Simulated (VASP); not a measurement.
Given:

```
Ca
1.0
    3.91952     0.00000     0.00000
   -1.95976     3.39440     0.00000
    0.00000     0.00000     6.52581
Ca
2
Direct
  0.33333   0.66667   0.25000
  0.66667   0.33333   0.75000
```

Computed with r2SCAN meta-GGA, VASP's PBE PAW potentials (set 64) (plane waves; VASP). Run with 400 eV cut-off, 12×12×7 Γ-centred mesh, tetrahedra with Blöchl corrections, potentials Ca_sv.

Task: Tabulate the total density of states (states/eV per cell) up to the Fermi level against energy (eV; zero at the valence-band maximum or, without a gap, the Fermi level).

Result: 
```tsv
E (eV)	DOS (states/eV)
-9.91	0.00
-9.53	0.00
-9.24	0.00
-8.85	0.00
-8.56	0.00
-8.18	0.00
-7.89	0.00
-7.51	0.00
-7.12	0.00
-6.83	0.00
-6.45	0.00
-6.16	0.00
-5.78	0.00
-5.49	0.00
-5.10	0.00
-4.81	0.00
-4.43	0.00
-4.04	0.20
-3.75	0.32
-3.37	0.48
-3.08	0.51
-2.70	0.66
-2.41	0.75
-2.02	0.88
-1.64	1.04
-1.35	1.26
-0.96	1.39
-0.68	1.51
-0.29	1.63
0.00	1.72
```
Within 2 eV below the Fermi level the largest weight inside VASP's projection spheres is Ca d, then Ca s.

The structure was generated: Ca was put into the hcp type (P6_3/mmc), which need not be its known phase. It was relaxed first.
